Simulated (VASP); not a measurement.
A convergence study with VASP on HfN (rock salt): one setting is varied, all else stays as given below, so the limit is that of these other settings.

```
CELL_PARAMETERS angstrom
      0.00000     2.26000     2.26000
      2.26000     0.00000     2.26000
      2.26000     2.26000     0.00000
ATOMIC_POSITIONS crystal
  Hf 0.00000 0.00000 0.00000
  N  0.50000 0.50000 0.50000
```

Calculation: LDA (Ceperley-Alder, Perdew-Zunger), VASP's LDA PAW potentials (set 64) (plane waves; VASP). The tightest run used: 700 eV cut-off, 20×20×20 Monkhorst-Pack mesh, first-order Methfessel-Paxton smearing of 0.10 eV, potentials Hf_pv N.

Task: The settings run are 2×2×2 mesh; 3×3×3 mesh; 4×4×4 mesh; 5×5×5 mesh; 6×6×6 mesh; 7×7×7 mesh; 8×8×8 mesh; 9×9×9 mesh; 10×10×10 mesh; 11×11×11 mesh; 12×12×12 mesh; 13×13×13 mesh; 14×14×14 mesh; 15×15×15 mesh; 16×16×16 mesh; 17×17×17 mesh; 18×18×18 mesh; 19×19×19 mesh; 20×20×20 mesh. From which on does the stress (every component) stay within 0.2 GPa of the tightest run?

Result: From 8×8×8 mesh on: it is off by 0.05 there and by no more than 0.2 in any finer run, while 7×7×7 mesh is off by 0.24.
| setting | E (eV/atom) | pressure (GPa) | irreducible k-points | difference judged (GPa) |
|---|---|---|---|---|
| 2×2×2 mesh | -11.8067 | -8.98 | 2 | 2.11 |
| 3×3×3 mesh | -11.8094 | -8.91 | 4 | 2.18 |
| 4×4×4 mesh | -11.8894 | -10.40 | 10 | 0.69 |
| 5×5×5 mesh | -11.9269 | -11.21 | 10 | 0.12 |
| 6×6×6 mesh | -11.9235 | -11.14 | 28 | 0.05 |
| 7×7×7 mesh | -11.9113 | -10.86 | 20 | 0.24 |
| 8×8×8 mesh | -11.9249 | -11.14 | 60 | 0.05 |
| 9×9×9 mesh | -11.9237 | -11.07 | 35 | 0.02 |
| 10×10×10 mesh | -11.9217 | -11.11 | 110 | 0.02 |
| 11×11×11 mesh | -11.9179 | -11.02 | 56 | 0.07 |
| 12×12×12 mesh | -11.9203 | -11.07 | 182 | 0.02 |
| 13×13×13 mesh | -11.9207 | -11.09 | 84 | 0.00 |
| 14×14×14 mesh | -11.9203 | -11.08 | 280 | 0.01 |
| 15×15×15 mesh | -11.9213 | -11.09 | 120 | 0.00 |
| 16×16×16 mesh | -11.9214 | -11.11 | 408 | 0.02 |
| 17×17×17 mesh | -11.9202 | -11.08 | 165 | 0.01 |
| 18×18×18 mesh | -11.9215 | -11.10 | 570 | 0.01 |
| 19×19×19 mesh | -11.9221 | -11.11 | 220 | 0.02 |
| 20×20×20 mesh | -11.9211 | -11.09 | 770 | 0.00 |

The compound is HfN in the rock salt structure. The cell was not relaxed at this level. The electron count is odd and the run is not spin-polarised, which forces a metal.
